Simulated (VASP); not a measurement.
Output of a VASP run:

**OUTCAR**
```
 ion  position               nearest neighbor table
   1  0.000  0.000  0.000-   2 2.66   2 2.66   2 2.66   2 2.66   2 2.66   2 2.66   2 2.66   2 2.66
  LATTYP: Found a simple cubic cell.
 ALAT       =     3.0695700000
 Subroutine PRICEL returns:
 Original cell was already a primitive cell.
 Subroutine GETGRP returns: Found 48 space group operations
The static configuration has the point symmetry O_h .
The dynamic configuration has the point symmetry O_h .
 Subroutine INISYM returns: Found 48 space group operations
 Subroutine IBZKPT returns following result:
 Found     56 irreducible k-points:

 Following reciprocal coordinates:
            Coordinates               Weight
  0.000000  0.000000  0.000000      1.000000
  0.090909  0.000000  0.000000      6.000000
  0.181818  0.000000  0.000000      6.000000
  0.272727  0.000000  0.000000      6.000000
  0.363636  0.000000  0.000000      6.000000
  0.454545  0.000000  0.000000      6.000000
  0.090909  0.090909  0.000000     12.000000
  0.181818  0.090909  0.000000     24.000000
  0.272727  0.090909  0.000000     24.000000
  0.363636  0.090909  0.000000     24.000000
  0.454545  0.090909  0.000000     24.000000
  0.181818  0.181818  0.000000     12.000000
  0.272727  0.181818  0.000000     24.000000
  0.363636  0.181818  0.000000     24.000000
  0.454545  0.181818  0.000000     24.000000
  0.272727  0.272727  0.000000     12.000000
  0.363636  0.272727  0.000000     24.000000
  0.454545  0.272727  0.000000     24.000000
  0.363636  0.363636  0.000000     12.000000
  0.454545  0.363636  0.000000     24.000000
  0.454545  0.454545  0.000000     12.000000
  0.090909  0.090909  0.090909      8.000000
  0.181818  0.090909  0.090909     24.000000
  0.272727  0.090909  0.090909     24.000000
  0.363636  0.090909  0.090909     24.000000
  0.454545  0.090909  0.090909     24.000000
  0.181818  0.181818  0.090909     24.000000
  0.272727  0.181818  0.090909     48.000000
  0.363636  0.181818  0.090909     48.000000
  0.454545  0.181818  0.090909     48.000000
  0.272727  0.272727  0.090909     24.000000
  0.363636  0.272727  0.090909     48.000000
  0.454545  0.272727  0.090909     48.000000
  0.363636  0.363636  0.090909     24.000000
  0.454545  0.363636  0.090909     48.000000
  0.454545  0.454545  0.090909     24.000000
  0.181818  0.181818  0.181818      8.000000
  0.272727  0.181818  0.181818     24.000000
  0.363636  0.181818  0.181818     24.000000
  0.454545  0.181818  0.181818     24.000000
   k-points           NKPTS =     56   k-points in BZ     NKDIM =     56   number of bands    NBANDS=     17
   number of dos      NEDOS =    301   number of ions     NIONS =      2
   total plane-waves  NPLWV =   8000
   dimension x,y,z NGX =    20 NGY =   20 NGZ =   20
   dimension x,y,z NGXF=    40 NGYF=   40 NGZF=   40
   ions per type =               1   1
   PREC   = accura    normal or accurate (medium, high low for compatibility)
   ISTART =      0    job   : 0-new  1-cont  2-samecut
   ICHARG =      2    charge: 1-file 2-atom 10-const
   ISPIN  =      1    spin polarized calculation?
   LNONCOLLINEAR =      F non collinear calculations
   LSORBIT =      F    spin-orbit coupling
   INIWAV =      1    electr: 0-lowe 1-rand  2-diag
   ENCUT  =  400.0 eV  29.40 Ry    5.42 a.u.   5.01  5.01  5.01*2*pi/ulx,y,z
   NELM   =    100;   NELMIN=  2; NELMDL= -5     # of ELM steps
   EDIFF  = 0.1E-05   stopping-criterion for ELM
   LREAL  =      F    real-space projection
   NLSPLINE    = F    spline interpolate recip. space projectors
   LMAXMIX     =    4 max onsite mixed and CHGCAR
   VOSKOWN=      0    Vosko Wilk Nusair interpolation
   EDIFFG = -.1E-01   stopping-criterion for IOM
   NSW    =     60    number of steps for IOM
   NBLOCK =      1;   KBLOCK =     60    inner block; outer block
   IBRION =      2    ionic relax: 0-MD 1-quasi-New 2-CG
   NFREE  =      1    steps in history (QN), initial steepest desc. (CG)
...
```

OSZICAR:
```
...
DAV:   2    -0.101363127255E+02   -0.25083E+03   -0.24806E+03  1989   0.462E+02
DAV:   3    -0.221181774566E+02   -0.11982E+02   -0.11717E+02  2644   0.100E+02
DAV:   4    -0.223755897624E+02   -0.25741E+00   -0.25685E+00  2339   0.134E+01
DAV:   5    -0.223844268062E+02   -0.88370E-02   -0.88351E-02  2803   0.194E+00    0.147E+01
DAV:   6    -0.208259015349E+02    0.15585E+01   -0.17498E+01  2477   0.357E+01    0.101E+01
DAV:   7    -0.202759634168E+02    0.54994E+00   -0.13681E+01  2448   0.231E+01    0.443E+00
DAV:   8    -0.199870278512E+02    0.28894E+00   -0.19109E+00  2718   0.990E+00    0.158E+00
DAV:   9    -0.199886801576E+02   -0.16523E-02   -0.73880E-02  2011   0.228E+00    0.334E-01
DAV:  10    -0.199890060466E+02   -0.32589E-03   -0.66711E-03  2590   0.839E-01    0.973E-02
DAV:  11    -0.199891803509E+02   -0.17430E-03   -0.58652E-04  2647   0.208E-01    0.813E-02
DAV:  12    -0.199891105764E+02    0.69774E-04   -0.35507E-04  2314   0.110E-01    0.158E-02
DAV:  13    -0.199891096900E+02    0.88640E-06   -0.12207E-05  2575   0.288E-02    0.853E-03
DAV:  14    -0.199891098957E+02   -0.20565E-06   -0.23026E-06  1603   0.140E-02
   1 F= -.19989110E+02 E0= -.19989084E+02  d E =-.199891E+02
       N       E                     dE             d eps       ncg     rms          rms(c)
DAV:   1    -0.226408012205E+02   -0.26517E+01   -0.61736E+01  1992   0.966E+01    0.177E+01
DAV:   2    -0.209348168491E+02    0.17060E+01   -0.25916E+01  2091   0.377E+01    0.945E+00
DAV:   3    -0.200818280532E+02    0.85299E+00   -0.12276E+01  2534   0.249E+01    0.376E+00
DAV:   4    -0.199040321883E+02    0.17780E+00   -0.19857E+00  2274   0.896E+00    0.227E+00
DAV:   5    -0.199280953011E+02   -0.24063E-01   -0.29125E-01  2482   0.356E+00    0.119E+00
DAV:   6    -0.199396241126E+02   -0.11529E-01   -0.92506E-02  2597   0.258E+00    0.345E-01
DAV:   7    -0.199415195932E+02   -0.18955E-02   -0.15286E-02  2695   0.781E-01    0.143E-01
DAV:   8    -0.199414569742E+02    0.62619E-04   -0.16003E-03  2303   0.398E-01    0.477E-02
DAV:   9    -0.199414748988E+02   -0.17925E-04   -0.11147E-04  2078   0.102E-01    0.164E-02
DAV:  10    -0.199414728459E+02    0.20529E-05   -0.30717E-05  2817   0.341E-02    0.348E-03
DAV:  11    -0.199414729155E+02   -0.69574E-07   -0.28901E-07   986   0.649E-03
   2 F= -.19941473E+02 E0= -.19941277E+02  d E =0.476370E-01
       N       E                     dE             d eps       ncg     rms          rms(c)
DAV:   1    -0.212898312075E+02   -0.13484E+01   -0.28693E+01  2000   0.691E+01    0.927E+00
DAV:   2    -0.211817011118E+02    0.10813E+00   -0.21820E+01  2349   0.291E+01    0.110E+01
DAV:   3    -0.200456801541E+02    0.11360E+01   -0.15223E+01  2778   0.248E+01    0.260E+00
DAV:   4    -0.199802958977E+02    0.65384E-01   -0.64383E-01  2286   0.504E+00    0.841E-01
DAV:   5    -0.199946325268E+02   -0.14337E-01   -0.56751E-02  2892   0.195E+00    0.408E-01
DAV:   6    -0.199993484342E+02   -0.47159E-02   -0.62289E-03  2670   0.466E-01    0.354E-01
DAV:   7    -0.200042401687E+02   -0.48917E-02   -0.91186E-03  2572   0.621E-01    0.173E-01
DAV:   8    -0.200041210174E+02    0.11915E-03   -0.26487E-03  2661   0.458E-01    0.352E-02
DAV:   9    -0.200041340383E+02   -0.13021E-04   -0.44892E-05  2078   0.653E-02    0.170E-02
DAV:  10    -0.200041297766E+02    0.42617E-05   -0.28965E-05  2739   0.446E-02    0.306E-03
DAV:  11    -0.200041294761E+02    0.30054E-06   -0.85230E-07  1081   0.909E-03
   3 F= -.20004129E+02 E0= -.20004097E+02  d E =-.150196E-01
```

File OUTCAR:
```
------------------------ aborting loop because EDIFF is reached ----------------------------------------
  FORCE on cell =-STRESS in cart. coord.  units (eV):
  Direction    XX          YY          ZZ          XY          YZ          ZX
  --------------------------------------------------------------------------------------
  Total       -0.0155398     -0.0155398     -0.0155398     -0.0000000     -0.0000000      0.0000000
  in kB       -0.8840179     -0.8840179     -0.8840179     -0.0000000     -0.0000000      0.0000000
  external PRESSURE =      -0.8840179 kB  Pullay stress =       0.0000000 kB
  volume of cell :       28.16
      direct lattice vectors                 reciprocal lattice vectors
     3.042508922  0.000000000  0.000000000     0.328676111 -0.000000000  0.000000000
     0.000000000  3.042508922  0.000000000    -0.000000000  0.328676111 -0.000000000
    -0.000000000  0.000000000  3.042508922     0.000000000  0.000000000  0.328676111
  FREE ENERGIE OF THE ION-ELECTRON SYSTEM (eV)
  ---------------------------------------------------
  free  energy   TOTEN  =       -20.0041294761 eV

  energy  without entropy=      -20.0040334161  energy(sigma->0) =      -20.00409746

 reached required accuracy - stopping structural energy minimisation
```
(Selected blocks of OUTCAR.)

File POSCAR:
```
TiRu
1
    3.0695700000     0.0000000000     0.0000000000
    0.0000000000     3.0695700000     0.0000000000
    0.0000000000     0.0000000000     3.0695700000
Ti Ru
1 1
Direct
  0.0000000000   0.0000000000   0.0000000000
  0.5000000000   0.5000000000   0.5000000000
```

Question: Reconstruct the remaining input files.

Answer: One answer among several that fit: the input of the run itself, PBEsol GGA, plane waves, VASP's PBE PAW potentials (set 64).

### INCAR
```
! general
SYSTEM =TiRu
PREC   =Accurate
ENCUT  =400
LREAL  =.False.   ! projection in real space or not
LASPH  =.True.

! electronic loop
EDIFF  =1E-6
NELM   =100
ALGO   =Normal   ! blocked Davidson
LMAXMIX=4   ! l cut-off of mixed one-centre charges

! smearing
ISMEAR =1
SIGMA  =0.1   ! width (eV)

! functional
GGA    =PS   ! PBEsol

! ions
IBRION =2   ! conjugate gradients
NSW    =60   ! most ionic steps
ISIF   =3
EDIFFG =-0.01   ! ionic stop

! output
LWAVE  =.False.
LCHARG =.False.
```

### KPOINTS
```
Automatic mesh
0
G
 11 11 11
0 0 0
```

POTCAR, in this order: Ti_sv Ru_pv (PBE.64 set). Program: vasp_std.

Energy and stress use the plane-wave basis of the starting cell.

The structure comes from a computed database's TiRu entry (Pm-3m); how it stands against other phases isn't given here. This run relaxes it. Symmetry was kept, so distortions that lower it aren't found.
